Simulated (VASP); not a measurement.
Write the native input for VASP 6.6.1 that does the following.

```
Task                   : single point
Functional             : r2SCAN
Potentials or basis    : VASP PAW PBE potentials, release 64 (Ca_sv, Yb, F)
Cutoff                 : 520 eV
k mesh                 : 4 × 4 × 3
Occupations            : fermi-dirac, width 0.1 eV
Spin                   : no spin polarisation
Dipole correction      : no
Further INCAR settings : LREAL = Auto; ALGO = Normal; EDIFF = 1e-07; NBANDS = 90
```

The system is CaYbF6.

```
Ca Yb F
1.0
     5.22083    0.00000    0.00000
     0.00000    5.22083    0.00000
     0.00000    0.00000    7.63914
Ca Yb F
2 2 12
Direct
  0.00000 0.00000 0.50000
  0.00000 0.00000 0.00000
  0.50000 0.50000 0.75000
  0.50000 0.50000 0.25000
  0.21030 0.25500 0.31840
  0.74500 0.21030 0.81840
  0.78970 0.74500 0.31840
  0.25500 0.78970 0.81840
  0.78970 0.74500 0.68160
  0.25500 0.78970 0.18160
  0.21030 0.25500 0.68160
  0.74500 0.21030 0.18160
  0.34400 0.67690 0.50000
  0.32310 0.34400 0.00000
  0.65600 0.32310 0.50000
  0.67690 0.65600 0.00000
```

The cell was built by a generator and needn't be a form met in nature.

The input as run:

POSCAR

```
CaYbF6
1.0
    5.2208328500      0.0000000000      0.0000000000
    0.0000000000      5.2208328500      0.0000000000
    0.0000000000      0.0000000000      7.6391441800
Ca Yb F
2 2 12
Direct
    0.0000000000      0.0000000000      0.5000000000
    0.0000000000      0.0000000000      0.0000000000
    0.5000000000      0.5000000000      0.7500000000
    0.5000000000      0.5000000000      0.2500000000
    0.2103000000      0.2550000000      0.3184000000
    0.7450000000      0.2103000000      0.8184000000
    0.7897000000      0.7450000000      0.3184000000
    0.2550000000      0.7897000000      0.8184000000
    0.7897000000      0.7450000000      0.6816000000
    0.2550000000      0.7897000000      0.1816000000
    0.2103000000      0.2550000000      0.6816000000
    0.7450000000      0.2103000000      0.1816000000
    0.3440000000      0.6769000000      0.5000000000
    0.3231000000      0.3440000000      0.0000000000
    0.6560000000      0.3231000000      0.5000000000
    0.6769000000      0.6560000000      0.0000000000
```

INCAR.step1

```
PREC = Accurate
ENCUT = 520
ISMEAR = -1
SIGMA = 0.1
LREAL = Auto
LASPH = True
NELM = 100
NBANDS = 90
GGA = PE
ALGO = Normal
EDIFF = 1E-4
LWAVE = True
LCHARG = False
```

INCAR.step2

```
PREC = Accurate
ENCUT = 520
EDIFF = 1E-7
ISMEAR = -1
SIGMA = 0.1
LREAL = Auto
LASPH = True
NELM = 100
ALGO = Normal
ISIF = 2
LWAVE = False
LCHARG = True
METAGGA = R2SCAN
LMIXTAU = True
LELF = True
LVHAR = True
NBANDS = 90
ISTART = 1
```

KPOINTS

```
regular mesh
0
Gamma
  4 4 3
```

Potentials or basis: VASP PAW PBE potentials, release 64 (Ca_sv, Yb, F).

The run is started by

```sh
$ cat potpaw_PBE.64/Ca_sv/POTCAR potpaw_PBE.64/Yb/POTCAR potpaw_PBE.64/F/POTCAR > POTCAR
$ cp INCAR.step1 INCAR
$ mpirun -np 1 vasp_std > vasp.out
$ cp INCAR.step2 INCAR
$ mpirun -np 1 vasp_std > vasp.out
```

It gave:

```
Pressure               : 6.5 GPa
Largest force          : 0.892 eV/Å
Band gap on the k mesh : none (metal or under the smearing width)
```

Caveat: the PAW data sets were made with another functional, which shifts forces and pressure a little; without U or exact exchange the f levels are misplaced, which can close gaps and shift moments and volumes.

Wall time 69 min on 1 thread of Intel(R) Xeon(R) 6975P-C (Granite Rapids), on a shared host, peak memory 0.41 GiB.
